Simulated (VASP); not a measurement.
# LuSe (Fm-3m) in VASP: single point with PBEsol

Aim: the single point of LuSe with PBEsol.

Program: VASP 6.6.1. These are calculated values, not measurements. Logs are shortened: lines on timing, memory, paths and dates and some standing lists are left out, and cuts for length are marked.

## (1) The cell of the first run

The structure is cubic, space group Fm-3m (No. 225). Conventional cell: a = 5.595 Å, b = 5.595 Å, c = 5.595 Å, α = 90.00°, β = 90.00°, γ = 90.00°. Within 3.7 Å of Lu (site symmetry m-3m) lie 6 Se at 2.80 Å. Within 3.7 Å of Se (site symmetry m-3m) lie 6 Lu at 2.80 Å.

## (2) Single point, PBEsol

The input, INCAR:

```
SYSTEM = LuSe
PREC     = Accurate       ! precision mode
ENCUT    = 600            ! plane-wave cutoff, eV
EDIFF    = 1E-6           ! SCF threshold, eV
ISMEAR   = 0              ! smearing method
SIGMA    = 0.1            ! smearing width, eV
LREAL    = .False.        ! projectors in reciprocal space
LASPH    = .True.         ! aspherical terms in the spheres
NELM     = 120            ! most SCF steps
ALGO     = Normal         ! electronic algorithm
ISIF     = 2              ! what is computed and relaxed
LWAVE    = .False.        ! write WAVECAR
LCHARG   = .False.        ! write CHGCAR
GGA      = PS             ! functional
NBANDS   = 22             ! bands
GGA_COMPAT= .False.
```

The input, KPOINTS:

```
Automatic mesh
0
Gamma
  6 6 6
  0 0 0
```

The input, POSCAR:

```
LuSe
1.0
    0.0000000000      2.7972639100      2.7972639100
    2.7972639100      0.0000000000      2.7972639100
    2.7972639100      2.7972639100      0.0000000000
Lu Se
1 1
Direct
    0.5000000000      0.5000000000      0.5000000000
    0.0000000000      0.0000000000      0.0000000000
```

Potentials or basis: VASP PAW PBE potentials, release 64 (Lu, Se).

On the command line:

```console
> cat potpaw_PBE.64/Lu/POTCAR potpaw_PBE.64/Se/POTCAR > POTCAR
> mpirun -np 1 vasp_std > vasp.out
```

OUTCAR:

```text
SYSTEM = LuSe
   PREC = Accurate
   ENCUT = 600
   EDIFF = 1E-6
   ISMEAR = 0
   LREAL = .False.
   LASPH = .True.
   NELM = 120
   ISIF = 2
   GGA = PS

 ion  position               nearest neighbor table
   1  0.500  0.500  0.500-   2 2.80   2 2.80   2 2.80   2 2.80   2 2.80   2 2.80
   2  0.000  0.000  0.000-   1 2.80   1 2.80   1 2.80   1 2.80   1 2.80   1 2.80

  LATTYP: Found a face centered cubic cell.
 ALAT       =     5.5945278200

  Lattice vectors:

 A1 = (   0.0000000000,   2.7972639100,   2.7972639100)
 A2 = (   2.7972639100,   0.0000000000,   2.7972639100)
 A3 = (   2.7972639100,   2.7972639100,   0.0000000000)

Analysis of symmetry for initial positions (statically):
=====================================================================
 Subroutine PRICEL returns:
 Original cell was already a primitive cell.

 Routine SETGRP: Setting up the symmetry group for a
 face centered cubic supercell.

 Subroutine GETGRP returns: Found 48 space group operations
 (whereof 48 operations were pure point group operations)
 out of a pool of 48 trial point group operations.

The static configuration has the point symmetry O_h .

Analysis of symmetry for dynamics (positions and initial velocities):
=====================================================================
 Subroutine PRICEL returns:
 Original cell was already a primitive cell.

 Routine SETGRP: Setting up the symmetry group for a
 face centered cubic supercell.

 Subroutine GETGRP returns: Found 48 space group operations
 (whereof 48 operations were pure point group operations)
 out of a pool of 48 trial point group operations.

The dynamic configuration has the point symmetry O_h .

 Subroutine INISYM returns: Found 48 space group operations
 (whereof 48 operations are pure point group operations),
 and found     1 'primitive' translations

----------------------------------------------------------------------------------------

                                     Primitive cell

  volume of cell :      43.7754

  direct lattice vectors                    reciprocal lattice vectors
     0.000000000  2.797263910  2.797263910    -0.178746095  0.178746095  0.178746095
     2.797263910  0.000000000  2.797263910     0.178746095 -0.178746095  0.178746095
     2.797263910  2.797263910  0.000000000     0.178746095  0.178746095 -0.178746095

  length of vectors
     3.955928559  3.955928559  3.955928559     0.309597318  0.309597318  0.309597318

  position of ions in fractional coordinates (direct lattice)
     0.500000000  0.500000000  0.500000000
     0.000000000  0.000000000  0.000000000

  ion indices of the primitive-cell ions
   primitive index   ion index
                 1           1
                 2           2

----------------------------------------------------------------------------------------

 KPOINTS: Automatic mesh

Automatic generation of k-mesh.
 Grid dimensions read from file:
 generate k-points for:    6    6    6

 Generating k-lattice:

  Cartesian coordinates                     Fractional coordinates (reciprocal lattice)
    -0.029791016  0.029791016  0.029791016     0.166666667  0.000000000  0.000000000
     0.029791016 -0.029791016  0.029791016     0.000000000  0.166666667  0.000000000
     0.029791016  0.029791016 -0.029791016     0.000000000  0.000000000  0.166666667

  Length of vectors
     0.051599553  0.051599553  0.051599553

  Shift w.r.t. Gamma in fractional coordinates (k-lattice)
     0.000000000  0.000000000  0.000000000

 Subroutine IBZKPT returns following result:
 ===========================================

 Found     16 irreducible k-points:

 Following reciprocal coordinates:
            Coordinates               Weight
  0.000000  0.000000  0.000000      1.000000
  0.166667  0.000000  0.000000      8.000000
  0.333333  0.000000  0.000000      8.000000
  0.500000  0.000000  0.000000      4.000000
  0.166667  0.166667  0.000000      6.000000
  0.333333  0.166667  0.000000     24.000000
[... 8 lines left out ...]
 -0.333333  0.333333  0.166667     24.000000
 -0.333333  0.500000  0.166667     12.000000
   k-points           NKPTS =     16   k-points in BZ     NKDIM =     16   number of bands    NBANDS=     22
   number of dos      NEDOS =    301   number of ions     NIONS =      2
   total plane-waves  NPLWV =  32768
   dimension x,y,z NGX =    32 NGY =   32 NGZ =   32
   dimension x,y,z NGXF=    64 NGYF=   64 NGZF=   64
   ions per type =               1   1
   NGX,Y,Z   is equivalent  to a cutoff of  13.45, 13.45, 13.45 a.u.
   NGXF,Y,Z  is equivalent  to a cutoff of  26.90, 26.90, 26.90 a.u.
 SYSTEM =  LuSe
   PREC   = accura    normal or accurate (medium, high low for compatibility)
   ISTART =      0    job   : 0-new  1-cont  2-samecut
   ICHARG =      2    charge: 1-file 2-atom 10-const
   ISPIN  =      1    spin polarized calculation?
   LNONCOLLINEAR =      F non collinear calculations
   LSORBIT =      F    spin-orbit coupling
   LASPH  =      T    aspherical Exc in radial PAW
   ENCUT  =  600.0 eV  44.10 Ry    6.64 a.u.   7.90  7.90  7.90*2*pi/ulx,y,z
   NELM   =    120;   NELMIN=  2; NELMDL= -5     # of ELM steps
   EDIFF  = 0.1E-05   stopping-criterion for ELM
   LREAL  =      F    real-space projection
   EDIFFG = 0.1E-04   stopping-criterion for IOM
   NSW    =      0    number of steps for IOM
   IBRION =     -1    ionic relax: 0-MD 1-quasi-New 2-CG
   NFREE  =      0    steps in history (QN), initial steepest desc. (CG)
   ISIF   =      2    stress and relaxation
   ISYM   =      2    0-nonsym 1-usesym 2-fastsym
   POTIM  = 0.5000    time-step for ionic-motion
   TEBEG  =    0.0;   TEEND  =   0.0 temperature during run
   PSTRESS=    0.0 pullay stress
   NELECT =      31.0000    total number of electrons
   NUPDOWN=      -1.0000    fix difference up-down
   EMIN   =  10.00;   EMAX   =-10.00  energy-range for DOS
   EFERMI =   0.00;   METHOD = LEGACY
   ISMEAR =     0;   SIGMA  =   0.10  broadening in eV -4-tet -1-fermi 0-gaus
   EFERMI_NEDOS =   21; number of points for ismear=-14 and -15
   IALGO  =     38    algorithm
   IMIX   =      4    mixing-type and parameters
     AMIX     =   0.40;   BMIX     =  1.00
     AMIX_MAG =   1.60;   BMIX_MAG =  1.00
  volume/ion in A,a.u.               =      21.89       147.71
  Fermi-wavevector in a.u.,A,eV,Ry     =   1.459213  2.757512 28.970911  2.129302
  Thomas-Fermi vector in A             =   2.575806
   LORBIT       =      0    0 simple, 1 ext, 2 COOP (PROOUT), +10 PAW based schemes
   GGA     = PS    functional components
   LHFCALC =     F    Hartree Fock is set to
   AEXX    =    0.0000 exact exchange contribution
   IVDW    =     0    specifies the selected vdW correction
   LEPSILON=     F    determine dielectric tensor
   LRPA    =     F    only Hartree local field effects (RPA)
 non-spin polarized calculation
 Gauss-broadening in eV      SIGMA  =   0.10
  energy-cutoff  :      600.00
  volume of cell :       43.78
 maximum number of plane-waves:      1476
   NGX = 15   NGY = 15   NGZ = 15

 number of electron      31.0000001 magnetization

 Free energy of the ion-electron system (eV)
  ---------------------------------------------------
  ext. energy  EPLUGINS =         0.00000000
  ---------------------------------------------------
  free energy    TOTEN  =       -12.04566954 eV

  energy without entropy =      -12.04358485  energy(sigma->0) =      -12.04462720

 E-fermi :   5.6420     XC(G=0): -11.1975

 val. band max:        5.5840874105   @ k =   0.1667   0.0000   0.0000
 cond. band min:       5.8532703080   @ k =   0.0000   0.0000   0.0000
 fundamental gap:      0.2691828975
 Fermi energy:         5.6420019958

 k-point     1 :       0.0000    0.0000    0.0000
  band No.  band energies     occupation
      1     -51.6915      2.00000
      2     -22.3556      2.00000
      3     -22.3556      2.00000
      4     -22.3556      2.00000
      5     -10.1371      2.00000
      6      -0.5669      2.00000
[... 14 lines left out ...]
     21       6.3454      0.00000
     22      12.1616      0.00000

 k-point     2 :       0.1667    0.0000    0.0000
  band No.  band energies     occupation
      1     -51.6903      2.00000
      2     -22.4033      2.00000
      3     -22.3592      2.00000
      4     -22.3592      2.00000
      5      -9.8603      2.00000
      6      -0.6319      2.00000
[... 14 lines left out ...]
     21       7.7528      0.00000
     22      13.2659      0.00000

 k-point     3 :       0.3333    0.0000    0.0000
  band No.  band energies     occupation
      1     -51.6880      2.00000
      2     -22.4963      2.00000
      3     -22.3663      2.00000
      4     -22.3663      2.00000
      5      -9.2340      2.00000
      6      -1.3229      2.00000
[... 14 lines left out ...]
     21      10.0458      0.00000
     22      12.8214      0.00000

 k-point     4 :       0.5000    0.0000    0.0000
  band No.  band energies     occupation
      1     -51.6868      2.00000
      2     -22.5416      2.00000
      3     -22.3699      2.00000
      4     -22.3699      2.00000
      5      -8.8656      2.00000
      6      -2.0539      2.00000
[... 14 lines left out ...]
     21      11.1731      0.00000
     22      12.4079      0.00000

 k-point     5 :       0.1667    0.1667    0.0000
  band No.  band energies     occupation
      1     -51.6900      2.00000
      2     -22.3981      2.00000
      3     -22.3702      2.00000
      4     -22.3702      2.00000
      5      -9.8026      2.00000
      6      -0.6280      2.00000
[... 217 lines left out ...]
 k-point    14 :       0.5000    0.3333    0.1667
  band No.  band energies     occupation
      1     -51.6864      2.00000
      2     -22.4837      2.00000
      3     -22.4191      2.00000
      4     -22.3869      2.00000
      5      -9.1254      2.00000
      6      -1.0449      2.00000
[... 14 lines left out ...]
     21      10.7093      0.00000
     22      12.5889      0.00000

 k-point    15 :      -0.3333    0.3333    0.1667
  band No.  band energies     occupation
      1     -51.6856      2.00000
      2     -22.4888      2.00000
      3     -22.4354      2.00000
      4     -22.3977      2.00000
      5      -8.9972      2.00000
      6      -0.9971      2.00000
[... 14 lines left out ...]
     21      11.5166      0.00000
     22      12.9996      0.00000

 k-point    16 :      -0.3333    0.5000    0.1667
  band No.  band energies     occupation
      1     -51.6852      2.00000
      2     -22.4786      2.00000
      3     -22.4355      2.00000
      4     -22.4193      2.00000
      5      -9.0939      2.00000
      6      -0.5825      2.00000
[... 14 lines left out ...]
     21      10.6013      0.00000
     22      13.4672      0.00000

------------------------ aborting loop because EDIFF is reached ----------------------------------------

  FORCE on cell =-STRESS in cart. coord.  units (eV):
  Direction    XX          YY          ZZ          XY          YZ          ZX
  --------------------------------------------------------------------------------------
  -------------------------------------------------------------------------------------
  Total       -0.4435026     -0.4435026     -0.4435026      0.0000000      0.0000000     -0.0000000
  in kB      -16.2321627    -16.2321627    -16.2321627      0.0000000      0.0000000     -0.0000000
  external PRESSURE =     -16.2321627 kB  Pullay stress =       0.0000000 kB

 VOLUME and BASIS-vectors are now :
 -----------------------------------------------------------------------------
  energy-cutoff  :      600.00
  volume of cell :       43.78
      direct lattice vectors                 reciprocal lattice vectors
     0.000000000  2.797263910  2.797263910    -0.178746095  0.178746095  0.178746095
     2.797263910  0.000000000  2.797263910     0.178746095 -0.178746095  0.178746095
     2.797263910  2.797263910  0.000000000     0.178746095  0.178746095 -0.178746095

 POSITION                                       TOTAL-FORCE (eV/Angst)
 -----------------------------------------------------------------------------------
      2.79726      2.79726      2.79726         0.000000      0.000000     -0.000000
      0.00000      0.00000      0.00000        -0.000000     -0.000000      0.000000
 -----------------------------------------------------------------------------------
    total drift:                               -0.000000     -0.000000      0.000000

  FREE ENERGIE OF THE ION-ELECTRON SYSTEM (eV)
  ---------------------------------------------------
  free  energy   TOTEN  =       -12.0456695450 eV

  energy  without entropy=      -12.0435848528  energy(sigma->0) =      -12.04462720
```

Run time: 19 s. Hardware: 1 thread of Intel Xeon (Emerald Rapids), shared host; peak memory 0.19 GiB.

What came out:

- Free energy: -12.0457 eV
- Pressure: -1.6 GPa
- Band gap on the k mesh: zero (an odd number of electrons rules out a gap without spin polarisation)

Levels at points of the mesh, in eV from the Fermi level:
```
           k point  band 12  band 13  band 14  band 15  band 16  band 17  band 18  band 19  band 20  band 21
(0.00, 0.00, 0.00)    -6.04    -2.90    -2.90    -2.90    -0.20    -0.20    -0.20     0.21     0.70     0.70
(0.50, 0.00, 0.00)    -6.04    -6.04    -5.11    -5.11     1.59     2.58     2.70     2.70     5.53     5.53
(0.50, 0.50, 0.00)    -6.04    -6.03    -4.01    -4.01    -2.35     1.08     1.97     3.75     3.75     4.13
```

Caveat: the PAW data sets were made with another functional, which shifts forces and pressure a little; spin-orbit coupling is left out, which moves the levels of the heavy elements; an odd number of electrons without spin polarisation forces a metal; a magnetic or distorted state may lie lower.

The gap in the log of VASP goes by the Fermi energy; the results here count the filled bands.